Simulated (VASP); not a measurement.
Data:

```
TlCl
1.0
    3.69525     0.00000     0.00000
    0.00000     3.69525     0.00000
    0.00000     0.00000     3.69525
Tl Cl
1 1
Cartesian
  0.00000   0.00000   0.00000
  1.84762   1.84762   1.84762
```

Computed with LDA (Ceperley-Alder, Perdew-Zunger), VASP's LDA PAW potentials (set 64) (plane waves; VASP 6.6.1). Numerical set-up: 400 eV cut-off, 13×13×13 Γ-centred mesh, Gaussian smearing of 0.010 eV, potentials Tl_d Cl.

Question: Give the direction-averaged independent-particle dielectric function (no spin–orbit coupling, though it splits the Tl 6p conduction bands strongly; no local fields, no excitons; a broadening of 0.1 eV leaves a tail below the gap, and fine structure carries the noise of the k-mesh).

Answer: 
| ħω (eV) | ε₁ | ε₂ |
|---|---|---|
| 0.00 | 7.01 | 0.00 |
| 0.10 | 7.01 | 0.01 |
| 0.30 | 7.03 | 0.02 |
| 0.50 | 7.08 | 0.03 |
| 0.70 | 7.16 | 0.05 |
| 0.90 | 7.26 | 0.06 |
| 1.10 | 7.42 | 0.09 |
| 1.30 | 7.63 | 0.13 |
| 1.50 | 7.95 | 0.23 |
| 1.70 | 8.35 | 0.67 |
| 1.90 | 8.50 | 0.83 |
| 2.10 | 8.07 | 2.07 |
| 2.30 | 7.97 | 1.69 |
| 2.50 | 7.79 | 0.85 |
| 2.70 | 9.02 | 0.78 |
| 2.90 | 10.19 | 2.12 |
| 3.00 | 9.91 | 3.03 |
| 3.20 | 8.87 | 3.05 |
| 3.40 | 9.17 | 3.65 |
| 3.60 | 9.35 | 2.77 |
| 3.80 | 10.77 | 2.92 |
| 4.00 | 12.85 | 5.20 |
| 4.20 | 10.72 | 9.18 |
| 4.40 | 9.96 | 9.06 |
| 4.60 | 9.55 | 10.31 |
| 4.80 | 6.26 | 12.40 |
| 5.00 | 6.93 | 12.07 |
| 5.20 | 2.91 | 13.79 |
| 5.40 | 0.11 | 11.55 |
| 5.60 | -0.86 | 11.59 |
| 5.80 | -1.47 | 8.09 |
| 6.00 | -1.23 | 7.93 |
ε₂ peaks at 5.1 eV (height 13.9); ε₁(0) averages 7.01, so the electronic refractive index below the gap tends to √7.01 = 2.65.

The structure comes from a computed database's TlCl entry (Pm-3m); how it stands against other phases isn't given here. It was relaxed first, which changed the volume by -11 %.
